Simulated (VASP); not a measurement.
OSZICAR of a VASP run on I:

### OSZICAR
```
       N       E                     dE             d eps       ncg     rms           ort
SDA:   1    -0.169619489313E+00   -0.16962E+00    0.00000E+00     8   0.923E-02   0.000E+00
CGA:   2    -0.171262201874E+00   -0.16427E-02   -0.16860E-02     8   0.224E-02   0.132E-02
CGA:   3    -0.171860335307E+00   -0.59813E-03   -0.59314E-03     8   0.276E-02   0.119E-03
SDA:   4    -0.172090026652E+00   -0.22969E-03   -0.15473E+00     8   0.112E-02   0.159E-02
SDA:   5    -0.172173624589E+00   -0.83598E-04   -0.19782E+00     8   0.576E-03   0.704E-03
SDA:   6    -0.172177820807E+00   -0.41962E-05   -0.55970E-01     8   0.562E-03   0.570E-03
SDA:   7    -0.172181510630E+00   -0.36898E-05   -0.28453E+00     8   0.550E-03   0.557E-03
SDA:   8    -0.172182094160E+00   -0.58353E-06   -0.52860E-06     8   0.547E-03   0.549E-03
   1 F= -.17218209E+00 E0= -.16832557E+00  d E =-.771305E-02  mag=     1.0000
```

Task: Which electronic solver shows in the log?

Result: It is the all-band conjugate-gradient solver, which mixes steepest-descent steps (SDA) with conjugate-gradient steps (CGA). The INCAR had ALGO = All.

Task: How was spin treated?

Result: Collinear spin (ISPIN = 2): the summary line carries one mag value, 1.00 μB in the cell.

Task: Can the final energy be trusted as converged?

Result: No. The run stopped because the energy change fell below EDIFF, but the residual (rms) stalls and is still 0.547E-03 at the last step, so the orbitals aren't converged. The settings were EDIFF = 1E-6, NELM = 200 (AM05 GGA, plane waves, VASP's PBE PAW potentials (set 64)). In the run's output, empty levels lie far below filled ones, so this energy shouldn't be used as that of the atom's ground state.

The cell is a free atom in a box. The total moment is imposed (NUPDOWN) and fits iodine's doublet ground state. The trouble is in the orbitals and their filling: the hole in the p shell is also smeared over three levels.
